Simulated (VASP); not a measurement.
Calculation: optB86b-vdW, VASP's PBE PAW potentials (set 64) (plane waves; VASP).

VASP ran on this input.

INCAR:
```
LWAVE  =  .FALSE.
ICHARG  =  11   ! fixed density
ISMEAR  =  0   ! Gaussian
PREC  =  Accurate
EDIFF  =  1E-7   ! SCF stop (eV)
AGGAC  =  0.0
LCHARG  =  .FALSE.
PARAM2  =  1.0
SIGMA  =  0.05   ! width (eV)
LASPH  =  .TRUE.
LMAXMIX  =  6   ! l cut-off of mixed one-centre charges
PARAM1  =  0.1234
LREAL  =  .FALSE.
NELM  =  100
LUSE_VDW  =  .TRUE.
ALGO  =  Normal   ! blocked Davidson
SYSTEM  =  Tm
ENCUT  =  520
LORBIT  =  11   ! lm-projected
GGA  =  MK
```

**KPOINTS**
```
k-points along high-symmetry lines
10
Line-mode
Reciprocal
  0.000000   0.000000   0.000000 ! GAMMA
 -0.000000   0.500000   0.000000 ! M

 -0.000000   0.500000   0.000000 ! M
 -0.333333   0.666667   0.000000 ! K

 -0.333333   0.666667   0.000000 ! K
  0.000000   0.000000   0.000000 ! GAMMA

  0.000000   0.000000   0.000000 ! GAMMA
  0.000000   0.000000   0.500000 ! A

  0.000000   0.000000   0.500000 ! A
 -0.000000   0.500000   0.500000 ! L

 -0.000000   0.500000   0.500000 ! L
 -0.333333   0.666667   0.500000 ! H

 -0.333333   0.666667   0.500000 ! H
  0.000000   0.000000   0.500000 ! A

 -0.000000   0.500000   0.500000 ! L
 -0.000000   0.500000   0.000000 ! M

 -0.333333   0.666667   0.500000 ! H
 -0.333333   0.666667   0.000000 ! K
```

POSCAR:
```
Tm
5.4304740
  0.3239775530  -0.5611455951   0.0000000000
  0.3239775530   0.5611455951   0.0000000000
  0.0000000000   0.0000000000   0.9999999678
Tm
2
Cart
  0.3239775530   0.1870489058   0.2499999919
  0.3239775530  -0.1870489058   0.7499999758
```

POTCAR, in this order: Tm_3 (PBE.64 set). Program: vasp_std. Read from the step before: CHGCAR.

The run wrote:

### OUTCAR
```
 ion  position               nearest neighbor table
   1  0.333  0.667  0.250-   2 3.39   2 3.39   2 3.39   2 3.39   2 3.39   2 3.39
   2  0.667  0.333  0.750-   1 3.39   1 3.39   1 3.39   1 3.39   1 3.39   1 3.39
  LATTYP: Found a hexagonal cell.
 ALAT       =     3.5187034166
 C/A-ratio  =     1.5433167226
 Subroutine PRICEL returns:
 Original cell was already a primitive cell.
 Subroutine GETGRP returns: Found 24 space group operations
The static configuration has the point symmetry D_3d.
 The point group associated with its full space group is D_6h.
The dynamic configuration has the point symmetry D_3d.
 Subroutine INISYM returns: Found 24 space group operations
   k-points           NKPTS =     90   k-points in BZ     NKDIM =     90   number of bands    NBANDS=     13
   number of dos      NEDOS =    301   number of ions     NIONS =      2
   total plane-waves  NPLWV =  31360
   dimension x,y,z NGX =    28 NGY =   28 NGZ =   40
   dimension x,y,z NGXF=    56 NGYF=   56 NGZF=   80
   ions per type =               2
   PREC   = accura    normal or accurate (medium, high low for compatibility)
   ISTART =      0    job   : 0-new  1-cont  2-samecut
   ICHARG =     11    charge: 1-file 2-atom 10-const
   ISPIN  =      1    spin polarized calculation?
   LNONCOLLINEAR =      F non collinear calculations
   LSORBIT =      F    spin-orbit coupling
...
```

File OSZICAR:
```
       N       E                     dE             d eps       ncg     rms          rms(c)
DAV:   1     0.714207647362E+02    0.71421E+02   -0.84297E+03  2348   0.131E+03
DAV:   2     0.631377473244E+00   -0.70789E+02   -0.69575E+02  2375   0.400E+02
DAV:   3    -0.420234740959E+01   -0.48337E+01   -0.44343E+01  3827   0.633E+01
DAV:   4    -0.433240978783E+01   -0.13006E+00   -0.12772E+00  3722   0.891E+00
DAV:   5    -0.433401466649E+01   -0.16049E-02   -0.15773E-02  3224   0.883E-01
DAV:   6    -0.433406392706E+01   -0.49261E-04   -0.49253E-04  3732   0.141E-01
DAV:   7    -0.433406486796E+01   -0.94091E-06   -0.94066E-06  3324   0.148E-02
DAV:   8    -0.433406488224E+01   -0.14273E-07   -0.14606E-07  2737   0.190E-03
   1 F= -.43340649E+01 E0= -.43317039E+01  d E =-.472196E-02
```

### OUTCAR
```
 val. band max:        3.0774203467   @ k =   0.0000   0.3333   0.0000

 cond. band min:       3.0813485621   @ k =  -0.2593   0.5185   0.5000



 k-point     1 :       0.0000    0.0000    0.0000
  band No.  band energies     occupation
      1     -22.6577      2.00000
      2     -22.1189      2.00000
      3     -22.1189      2.00000
      4     -22.0071      2.00000
      5     -22.0071      2.00000
      6     -21.9537      2.00000
      7      -2.7810      2.00000
      8       0.6327      2.00000
      9       4.1484      0.00000
     10       4.9959      0.00000
     11       4.9959      0.00000
     12       5.5522      0.00000
     13       5.7821      0.00000

 k-point     2 :       0.0000    0.0556    0.0000
  band No.  band energies     occupation
      1     -22.6514      2.00000
      2     -22.1310      2.00000
      3     -22.1232      2.00000
      4     -22.0202      2.00000
      5     -22.0086      2.00000
      6     -21.9569      2.00000
      7      -2.7046      2.00000
      8       0.7080      2.00000
      9       4.0654      0.00000
     10       4.7772      0.00000
     11       5.0679      0.00000
     12       5.6756      0.00000
     13       5.7378      0.00000

 k-point     3 :       0.0000    0.1111    0.0000
  band No.  band energies     occupation
      1     -22.6329      2.00000
      2     -22.1659      2.00000
      3     -22.1355      2.00000
      4     -22.0572      2.00000
      5     -22.0128      2.00000
      6     -21.9666      2.00000
      7      -2.4796      2.00000
      8       0.9247      2.00000
      9       3.8352      0.00000
     10       4.3676      0.00000
     11       5.2833      0.00000
     12       5.4237      0.00000
     13       5.8929      0.00000

 k-point     4 :       0.0000    0.1667    0.0000
  band No.  band energies     occupation
      1     -22.6033      2.00000
      2     -22.2196      2.00000
      3     -22.1538      2.00000
      4     -22.1127      2.00000
...
```

The 4f electrons are frozen in the core of the lanthanide potential, so 4f levels and their magnetism are missing. Tm is a metal: the "val. band max" and "cond. band min" lines only give the levels next to the Fermi level on this path, not a band gap. The density is held fixed in this step, so its total energy and stress have no physical meaning.

The compound is Tm in the hcp structure. It was relaxed first.
